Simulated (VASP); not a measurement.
These are LDA (Ceperley-Alder, Perdew-Zunger), VASP's LDA PAW potentials (set 64) (plane waves; VASP) values and carry that method's errors.

VASP input:

### KPOINTS
```
Automatic
0
gamma
5 7 7
```

POSCAR:
```
SiC
1
    4.3295900154     0.0000000000     0.0000000000
    0.0000000000     3.0639139919     0.0000000000
    0.0000000000     0.0000000000     3.0612897261
Si C
2 2
Direct
  0.0000000000   1.0000000000   1.0000000000
  0.5000000000   0.5000000000   0.5000000000
  0.2500000000   0.0000000000   0.5000000000
  0.7500000000   0.5000000000   0.0000000000
```

**INCAR**
```
ALGO=Normal
EDIFF=1E-6
EDIFFG=-0.01
ENCUT=620
IBRION=2
ISIF=3
ISMEAR=0
LASPH=.True.
LATTICE_CONSTRAINTS=.FALSE. .FALSE. .TRUE.
LCHARG=.False.
LREAL=.False.
LWAVE=.False.
NELM=100
NSW=30
PREC=Accurate
SIGMA=0.05
SYSTEM=SiC
```

POTCAR, in this order: Si C (LDA.64 set). Program: vasp_std.

Output of the run:

OSZICAR:
```
       N       E                     dE             d eps       ncg     rms          rms(c)
DAV:   1     0.404323077038E+02    0.40432E+02   -0.83523E+03  1152   0.135E+03
DAV:   2    -0.338493246937E+02   -0.74282E+02   -0.68178E+02  1648   0.205E+02
DAV:   3    -0.374257341071E+02   -0.35764E+01   -0.35546E+01  1484   0.447E+01
DAV:   4    -0.374722744391E+02   -0.46540E-01   -0.46499E-01  1436   0.595E+00
DAV:   5    -0.374731034115E+02   -0.82897E-03   -0.82886E-03  1480   0.745E-01    0.131E+01
DAV:   6    -0.334618716830E+02    0.40112E+01   -0.11852E+01  1428   0.220E+01    0.603E+00
DAV:   7    -0.333313366270E+02    0.13054E+00   -0.11028E+00  1496   0.704E+00    0.246E+00
DAV:   8    -0.332929867345E+02    0.38350E-01   -0.68872E-02  1352   0.186E+00    0.652E-01
DAV:   9    -0.332887524160E+02    0.42343E-02   -0.89273E-03  1448   0.692E-01    0.127E-01
DAV:  10    -0.332887955112E+02   -0.43095E-04   -0.50990E-04  1376   0.179E-01    0.663E-02
DAV:  11    -0.332887973005E+02   -0.17893E-05   -0.16592E-05  1472   0.393E-02    0.196E-02
DAV:  12    -0.332887958417E+02    0.14588E-05   -0.28072E-06  1232   0.108E-02    0.578E-03
DAV:  13    -0.332887957619E+02    0.79730E-07   -0.75630E-07   948   0.558E-03
   1 F= -.33288796E+02 E0= -.33288796E+02  d E =-.332888E+02
       N       E                     dE             d eps       ncg     rms          rms(c)
DAV:   1    -0.332888120025E+02   -0.16161E-04   -0.18958E-03  1376   0.378E-01    0.278E-02
DAV:   2    -0.332888005992E+02    0.11403E-04   -0.65637E-05  1424   0.699E-02    0.147E-02
DAV:   3    -0.332887934273E+02    0.71719E-05   -0.14635E-05  1436   0.329E-02    0.268E-03
DAV:   4    -0.332887934410E+02   -0.13720E-07   -0.19948E-06  1208   0.108E-02
   2 F= -.33288793E+02 E0= -.33288793E+02  d E =0.232095E-05
       N       E                     dE             d eps       ncg     rms          rms(c)
DAV:   1    -0.332888105567E+02   -0.17129E-04   -0.52770E-04  1384   0.199E-01    0.148E-02
DAV:   2    -0.332888073024E+02    0.32543E-05   -0.18343E-05  1384   0.370E-02    0.803E-03
DAV:   3    -0.332888052811E+02    0.20213E-05   -0.41526E-06  1396   0.176E-02    0.147E-03
DAV:   4    -0.332888052853E+02   -0.41757E-08   -0.53430E-07   700   0.579E-03
   3 F= -.33288805E+02 E0= -.33288805E+02  d E =-.952331E-05
```

File OUTCAR:
```
------------------------ aborting loop because EDIFF is reached ----------------------------------------
  FORCE on cell =-STRESS in cart. coord.  units (eV):
  Direction    XX          YY          ZZ          XY          YZ          ZX
  --------------------------------------------------------------------------------------
  Total       -0.0168995     -0.0666520      0.0035354      0.0000000      0.0000000      0.0000000
  in kB       -0.6665526     -2.6288952      0.1394427      0.0000000      0.0000000      0.0000000
  external PRESSURE =      -1.0520017 kB  Pullay stress =       0.0000000 kB
  volume of cell :       40.62
      direct lattice vectors                 reciprocal lattice vectors
     4.329590015  0.000000000  0.000000000     0.230968751  0.000000000  0.000000000
     0.000000000  3.063913992  0.000000000     0.000000000  0.326379919  0.000000000
     0.000000000  0.000000000  3.062157164     0.000000000  0.000000000  0.326567170
  FREE ENERGIE OF THE ION-ELECTRON SYSTEM (eV)
  ---------------------------------------------------
  free  energy   TOTEN  =       -33.2888052853 eV

  energy  without entropy=      -33.2888052853  energy(sigma->0) =      -33.28880529

 reached required accuracy - stopping structural energy minimisation
```
(Selected blocks of OUTCAR.)

**CONTCAR**
```
SiC
   1.00000000000000
     4.3295900154000000    0.0000000000000000    0.0000000000000000
     0.0000000000000000    3.0639139918999998    0.0000000000000000
     0.0000000000000000    0.0000000000000000    3.0621571637099607
  Si              C
     2     2
Direct
     0.9999607908426613    0.0000000000000000    0.0000000000000000
     0.4999607908426613    0.5000000000000000    0.5000000000000000
     0.2500392091573387    0.0000000000000000    0.5000000000000000
     0.7500392091573387    0.5000000000000000    0.0000000000000000
```

The compound is SiC in the zinc blende structure. This cell stands for a (110) film, as a bulk cell without surfaces, held at an in-plane strain of +0 % and +0 % (a and b fixed, c relaxed). Unstrained zinc blende is cubic, so b and c should be equal here and the stress zero. The small difference between b and c, the leftover stress and the tiny shifts of the atoms are numerical noise, not a property of SiC. Symmetry was kept, so distortions that lower it aren't found.
